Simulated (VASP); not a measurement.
# SbAs (puckered sheet) in VASP: further runs

Runs on SbAs (puckered sheet). Level: PBEsol. Tasks: single point.

All numbers are computed with VASP 6.6.1; they aren't measurements. Logs are shortened: lines on timing, memory, paths and dates and some standing lists are left out, and cuts for length are marked.

## (1) The structure

The cell holds a slab with vacuum, 4 atoms: a = 4.055 Å, b = 4.398 Å, c = 18.839 Å, α = 90.00°, β = 90.00°, γ = 90.00°.

## (2) Single point, PBEsol

File INCAR:

```
SYSTEM = SbAs
PREC     = Accurate       ! precision mode
ENCUT    = 520            ! plane-wave cutoff, eV
EDIFF    = 1E-6           ! SCF threshold, eV
ISMEAR   = -1             ! smearing method
SIGMA    = 0.05           ! smearing width, eV
LREAL    = .False.        ! projectors in reciprocal space
LASPH    = .True.         ! aspherical terms in the spheres
NELM     = 100            ! most SCF steps
ALGO     = Fast           ! electronic algorithm
ISIF     = 2              ! what is computed and relaxed
LWAVE    = .False.        ! write WAVECAR
LCHARG   = .False.        ! write CHGCAR
LDIPOL   = .True.       
IDIPOL   = 3            
DIPOL    = 0.5 0.5 0.500
GGA      = PS             ! functional
NBANDS   = 18             ! bands
```

File KPOINTS:

```
regular mesh
0
Gamma
  9 8 1
  0 0 0
```

File POSCAR:

```
SbAs
1.0
    4.0552829584      0.0000000000      0.0000000000
    0.0000000000      4.3980154607      0.0000000000
    0.0000000000      0.0000000000     18.8388000000
As Sb
2 2
Direct
    0.0000000000      0.0450685211      0.5753439851
    0.5000000000      0.5450685211      0.4246560149
    0.5000000000      0.4549314789      0.5631371263
    0.0000000000      0.9549314789      0.4368628737
```

Potentials or basis: VASP PAW PBE potentials, release 64 (As, Sb).

Command:

```sh
$ cat potpaw_PBE.64/As/POTCAR potpaw_PBE.64/Sb/POTCAR > POTCAR
$ mpirun -np 1 vasp_std > vasp.out
```

OUTCAR:

```text
SYSTEM = SbAs
   PREC = Accurate
   ENCUT = 520
   EDIFF = 1E-6
   ISMEAR = -1
   LREAL = .False.
   LASPH = .True.
   NELM = 100
   ISIF = 2
   GGA = PS

 ion  position               nearest neighbor table
   1  0.000  0.045  0.575-   4 2.64   3 2.72   3 2.72   3 3.30   3 3.30
   2  0.500  0.545  0.425-   3 2.64   4 2.72   4 2.72   4 3.30   4 3.30
   3  0.500  0.455  0.563-   2 2.64   1 2.72   1 2.72   1 3.30   1 3.30
   4  0.000  0.955  0.437-   1 2.64   2 2.72   2 2.72   2 3.30   2 3.30

  LATTYP: Found a simple orthorhombic cell.
 ALAT       =     4.0552829584
 B/A-ratio  =     1.0845150649
 C/A-ratio  =     4.6454958121

  Lattice vectors:

 A1 = (   4.0552829584,   0.0000000000,   0.0000000000)
 A2 = (   0.0000000000,   4.3980154607,   0.0000000000)
 A3 = (   0.0000000000,   0.0000000000,  18.8388000000)

Analysis of symmetry for initial positions (statically):
=====================================================================
 Subroutine PRICEL returns:
 Original cell was already a primitive cell.

 Routine SETGRP: Setting up the symmetry group for a
 simple orthorhombic supercell.

 Subroutine GETGRP returns: Found  4 space group operations
 (whereof  2 operations were pure point group operations)
 out of a pool of  8 trial point group operations.

The static configuration has the point symmetry C_1h.
 The point group associated with its full space group is C_2v.

Analysis of symmetry for dynamics (positions and initial velocities):
=====================================================================
 Subroutine PRICEL returns:
 Original cell was already a primitive cell.

 Routine SETGRP: Setting up the symmetry group for a
 simple orthorhombic supercell.

 Subroutine GETGRP returns: Found  4 space group operations
 (whereof  2 operations were pure point group operations)
 out of a pool of  8 trial point group operations.

The dynamic configuration has the point symmetry C_1h.
 The point group associated with its full space group is C_2v.

 Subroutine INISYM returns: Found  4 space group operations
 (whereof  2 operations are pure point group operations),
 and found     1 'primitive' translations

----------------------------------------------------------------------------------------

                                     Primitive cell

  volume of cell :     335.9937

  direct lattice vectors                    reciprocal lattice vectors
     4.055282958  0.000000000  0.000000000     0.246591917  0.000000000  0.000000000
     0.000000000  4.398015461  0.000000000     0.000000000  0.227375281  0.000000000
     0.000000000  0.000000000 18.838800000     0.000000000  0.000000000  0.053081937

  length of vectors
     4.055282958  4.398015461 18.838800000     0.246591917  0.227375281  0.053081937

  position of ions in fractional coordinates (direct lattice)
     0.000000000  0.045068521  0.575343985
     0.500000000  0.545068521  0.424656015
     0.500000000  0.454931479  0.563137126
     0.000000000  0.954931479  0.436862874

  ion indices of the primitive-cell ions
   primitive index   ion index
                 1           1
                 2           2
                 3           3
                 4           4

----------------------------------------------------------------------------------------

 KPOINTS: regular mesh

Automatic generation of k-mesh.
 Grid dimensions read from file:
 generate k-points for:    9    8    1

 Generating k-lattice:

  Cartesian coordinates                     Fractional coordinates (reciprocal lattice)
     0.027399102  0.000000000  0.000000000     0.111111111  0.000000000  0.000000000
     0.000000000  0.028421910  0.000000000     0.000000000  0.125000000  0.000000000
     0.000000000  0.000000000  0.053081937     0.000000000  0.000000000  1.000000000

  Length of vectors
     0.027399102  0.028421910  0.053081937

  Shift w.r.t. Gamma in fractional coordinates (k-lattice)
     0.000000000  0.000000000  0.000000000

 Subroutine IBZKPT returns following result:
 ===========================================

 Found     25 irreducible k-points:

 Following reciprocal coordinates:
            Coordinates               Weight
  0.000000  0.000000  0.000000      1.000000
  0.111111  0.000000  0.000000      2.000000
  0.222222  0.000000  0.000000      2.000000
  0.333333  0.000000  0.000000      2.000000
  0.444444  0.000000  0.000000      2.000000
  0.000000  0.125000  0.000000      2.000000
[... 16 lines left out ...]
  0.222222  0.500000  0.000000      2.000000
  0.333333  0.500000  0.000000      2.000000
   k-points           NKPTS =     25   k-points in BZ     NKDIM =     25   number of bands    NBANDS=     18
   number of dos      NEDOS =    301   number of ions     NIONS =      4
   total plane-waves  NPLWV = 151200
   dimension x,y,z NGX =    30 NGY =   36 NGZ =  140
   dimension x,y,z NGXF=    60 NGYF=   72 NGZF=  280
   ions per type =               2   2
   NGX,Y,Z   is equivalent  to a cutoff of  12.30, 13.61, 12.35 a.u.
   NGXF,Y,Z  is equivalent  to a cutoff of  24.60, 27.22, 24.71 a.u.
 SYSTEM =  SbAs
   PREC   = accura    normal or accurate (medium, high low for compatibility)
   ISTART =      0    job   : 0-new  1-cont  2-samecut
   ICHARG =      2    charge: 1-file 2-atom 10-const
   ISPIN  =      1    spin polarized calculation?
   LNONCOLLINEAR =      F non collinear calculations
   LSORBIT =      F    spin-orbit coupling
   LASPH  =      T    aspherical Exc in radial PAW
   ENCUT  =  520.0 eV  38.22 Ry    6.18 a.u.   7.54  8.18 35.03*2*pi/ulx,y,z
   NELM   =    100;   NELMIN=  2; NELMDL= -5     # of ELM steps
   EDIFF  = 0.1E-05   stopping-criterion for ELM
[... 8 lines left out ...]
   TEBEG  =    0.0;   TEEND  =   0.0 temperature during run
   PSTRESS=    0.0 pullay stress
   NELECT =      20.0000    total number of electrons
   NUPDOWN=      -1.0000    fix difference up-down
   EMIN   =  10.00;   EMAX   =-10.00  energy-range for DOS
   EFERMI =   0.00;   METHOD = LEGACY
   ISMEAR =    -1;   SIGMA  =   0.05  broadening in eV -4-tet -1-fermi 0-gaus
   EFERMI_NEDOS =   21; number of points for ismear=-14 and -15
   IALGO  =     68    algorithm
   IMIX   =      4    mixing-type and parameters
     AMIX     =   0.40;   BMIX     =  1.00
     AMIX_MAG =   1.60;   BMIX_MAG =  1.00
  volume/ion in A,a.u.               =      84.00       566.85
  Fermi-wavevector in a.u.,A,eV,Ry     =   0.639206  1.207925  5.559134  0.408585
  Thomas-Fermi vector in A             =   1.704804
   LORBIT       =      0    0 simple, 1 ext, 2 COOP (PROOUT), +10 PAW based schemes
   GGA     = PS    functional components
   LHFCALC =     F    Hartree Fock is set to
   AEXX    =    0.0000 exact exchange contribution
   IVDW    =     0    specifies the selected vdW correction
   LEPSILON=     F    determine dielectric tensor
   LRPA    =     F    only Hartree local field effects (RPA)
 non-spin polarized calculation
 RMM-DIIS sequential band-by-band and
  energy-cutoff  :      520.00
  volume of cell :      335.99
 maximum number of plane-waves:      9102
 NGX is ok and might be reduce to    30
   NGX = 15   NGY = 17   NGZ = 71

 dipolmoment           0.000000      0.000000      0.000000 electrons x Angstroem

 number of electron      20.0000001 magnetization

 dipolmoment           0.000000      0.000000     -0.000000 electrons x Angstroem

 Free energy of the ion-electron system (eV)
  ---------------------------------------------------
  ext. energy  EPLUGINS =         0.00000000
  ---------------------------------------------------
  free energy    TOTEN  =       -18.81653550 eV

  energy without entropy =      -18.81534593  energy(sigma->0) =      -18.81594071

 E-fermi :  -0.6378     XC(G=0):  -3.6010

 val. band max:       -0.7852416469   @ k =   0.0000   0.3750   0.0000
 cond. band min:      -0.4794618723   @ k =   0.0000   0.3750   0.0000
 fundamental gap:      0.3057797746
 Fermi energy:        -0.6377879272

 k-point     1 :       0.0000    0.0000    0.0000
  band No.  band energies     occupation
      1     -14.3898      2.00000
      2     -12.3556      2.00000
      3      -8.9852      2.00000
      4      -6.8138      2.00000
      5      -5.2535      2.00000
      6      -4.7134      2.00000
[... 10 lines left out ...]
     17       3.7073      0.00000
     18       3.8915      0.00000

 k-point     2 :       0.1111    0.0000    0.0000
  band No.  band energies     occupation
      1     -14.2906      2.00000
      2     -12.2698      2.00000
      3      -9.2298      2.00000
      4      -7.0473      2.00000
      5      -5.2630      2.00000
      6      -4.6054      2.00000
[... 10 lines left out ...]
     17       3.4713      0.00000
     18       3.7148      0.00000

 k-point     3 :       0.2222    0.0000    0.0000
  band No.  band energies     occupation
      1     -13.9966      2.00000
      2     -12.0398      2.00000
      3      -9.8370      2.00000
      4      -7.7332      2.00000
      5      -5.1171      2.00000
      6      -4.3180      2.00000
[... 10 lines left out ...]
     17       3.3254      0.00000
     18       3.8032      0.00000

 k-point     4 :       0.3333    0.0000    0.0000
  band No.  band energies     occupation
      1     -13.5200      2.00000
      2     -11.8498      2.00000
      3     -10.4119      2.00000
      4      -8.6522      2.00000
      5      -4.7332      2.00000
      6      -3.9903      2.00000
[... 375 lines left out ...]
      4      -9.5988      2.00000
      5      -3.9547      2.00000
      6      -3.9547      2.00000
[... 10 lines left out ...]
     17       4.5506      0.00000
     18       4.5506      0.00000

 k-point    23 :       0.2222    0.5000    0.0000
  band No.  band energies     occupation
      1     -12.6909      2.00000
      2     -12.6909      2.00000
      3      -9.5017      2.00000
      4      -9.5017      2.00000
      5      -5.2005      2.00000
      6      -5.2005      2.00000
[... 10 lines left out ...]
     17       4.3862      0.00000
     18       4.3862      0.00000

 k-point    24 :       0.3333    0.5000    0.0000
  band No.  band energies     occupation
      1     -12.3842      2.00000
      2     -12.3842      2.00000
      3      -9.4579      2.00000
      4      -9.4579      2.00000
      5      -6.0124      2.00000
      6      -6.0124      2.00000
[... 10 lines left out ...]
     17       4.9947      0.00000
     18       4.9947      0.00000

 [... further k-points ...]

------------------------ aborting loop because EDIFF is reached ----------------------------------------

 vacuum level on the upper side and lower side of the slab       (xc-potential included)        -0.083        -0.083

  FORCE on cell =-STRESS in cart. coord.  units (eV):
  Direction    XX          YY          ZZ          XY          YZ          ZX
  --------------------------------------------------------------------------------------
  -------------------------------------------------------------------------------------
  Total        0.1957082      0.0091803      0.3723264      0.0000000      0.0000000      0.0000000
  in kB        0.9332296      0.0437759      1.7754290      0.0000000      0.0000000      0.0000000
  external PRESSURE =       0.9174782 kB  Pullay stress =       0.0000000 kB

 VOLUME and BASIS-vectors are now :
 -----------------------------------------------------------------------------
  energy-cutoff  :      520.00
  volume of cell :      335.99
      direct lattice vectors                 reciprocal lattice vectors
     4.055282958  0.000000000  0.000000000     0.246591917  0.000000000  0.000000000
     0.000000000  4.398015461  0.000000000     0.000000000  0.227375281  0.000000000
     0.000000000  0.000000000 18.838800000     0.000000000  0.000000000  0.053081937

 POSITION                                       TOTAL-FORCE (eV/Angst)
 -----------------------------------------------------------------------------------
      0.00000      0.19821     10.83879         0.000000     -0.041649      0.080754
      2.02764      2.39722      8.00001         0.000000     -0.041649     -0.080754
      2.02764      2.00080     10.60883         0.000000      0.041649      0.061673
      0.00000      4.19980      8.22997         0.000000      0.041649     -0.061673
 -----------------------------------------------------------------------------------
    total drift:                               -0.000000      0.000447     -0.000000

  FREE ENERGIE OF THE ION-ELECTRON SYSTEM (eV)
  ---------------------------------------------------
  free  energy   TOTEN  =       -18.8165354969 eV

  energy  without entropy=      -18.8153459255  energy(sigma->0) =      -18.81594071

 vacuum level on the upper side and lower side of the slab         3.098         3.098
```

Wall time 5.4 min (1 thread of AMD EPYC 7R43 (Zen 3), shared host); peak memory 0.43 GiB.

What came out:

```yaml
Free_energy: -18.8165 eV
Largest_force: 0.091 eV/Å
Band_gap_on_the_k_mesh: 0.31 eV, direct
```

Forces in eV/Å, atoms in the order of the input:
```
As   0.000 -0.042  0.081
As   0.000 -0.042 -0.081
Sb   0.000  0.042  0.062
Sb   0.000  0.042 -0.062
```

Levels at points of the mesh, in eV from the valence-band top:
```tsv
k point	band 7	band 8	band 9	band 10	band 11	band 12	band 13	band 14
(0.00, 0.00, 0.00)	-3.59	-2.10	-1.95	-0.71	0.57	1.60	2.47	3.26
(0.00, 0.50, 0.00)	-2.04	-2.04	-0.91	-0.91	1.08	1.08	1.33	1.33
```

Caveat: the PAW data sets were made with another functional, which shifts forces and pressure a little; spin-orbit coupling is left out, which moves the levels of the heavy elements. Expect the measured gap to be larger: semilocal functionals such as PBEsol lack the derivative discontinuity.

## (3) Single point, PBEsol (plane stretched by 0.97, PAW files)

File INCAR:

```
SYSTEM = SbAs
PREC = Accurate
ENCUT = 520
EDIFF = 1E-6
ISMEAR = -1
SIGMA = 0.05
LREAL = .False.
LASPH = .True.
NELM = 100
ALGO = Fast
ISIF = 2
LWAVE = .False.
LCHARG = .True.
LDIPOL = .True.
IDIPOL = 3
DIPOL = 0.5 0.5 0.500
GGA = PS
LELF = .True.
LVHAR = .True.
LVACPOTAV = .True.
NBANDS = 18
```

KPOINTS is that of step 2.

POSCAR: that of step 2 with these lines changed.

```diff
@@ -2,4 +2,4 @@
 1.0
-    4.0552829584      0.0000000000      0.0000000000
-    0.0000000000      4.3980154607      0.0000000000
+    3.9336244696      0.0000000000      0.0000000000
+    0.0000000000      4.2660749969      0.0000000000
     0.0000000000      0.0000000000     18.8388000000
```

Potentials or basis: VASP PAW PBE potentials, release 64 (As, Sb).

Command:

```sh
$ cat potpaw_PBE.64/As/POTCAR potpaw_PBE.64/Sb/POTCAR > POTCAR
$ mpirun -np 1 vasp_std > vasp.out
```

Wall time 5.5 min (1 thread of AMD EPYC 7R43 (Zen 3), shared host); peak memory 0.41 GiB.

The run converged. Its results:

| Quantity | Value |
| --- | --- |
| Free energy | -18.6944 eV |
| Largest force | 0.563 eV/Å |
| Band gap on the k mesh | 0.22 eV, indirect (least direct gap 0.39 eV) |
| Ionisation potential of the upper face | 3.66 eV |

Forces in eV/Å, atoms in the order of the input:
```
As   0.000 -0.482  0.292
As   0.000 -0.482 -0.292
Sb   0.000  0.482  0.118
Sb   0.000  0.482 -0.118
```

Levels at points of the mesh, in eV from the valence-band top:
```
           k point  band 7  band 8  band 9  band 10  band 11  band 12  band 13  band 14
(0.00, 0.00, 0.00)   -3.95   -2.54   -2.32    -0.98     0.33     1.33     2.48     3.10
(0.00, 0.50, 0.00)   -2.29   -2.29   -0.89    -0.89     1.08     1.08     1.23     1.23
```

Caveat: the PAW data sets were made with another functional, which shifts forces and pressure a little; spin-orbit coupling is left out, which moves the levels of the heavy elements.
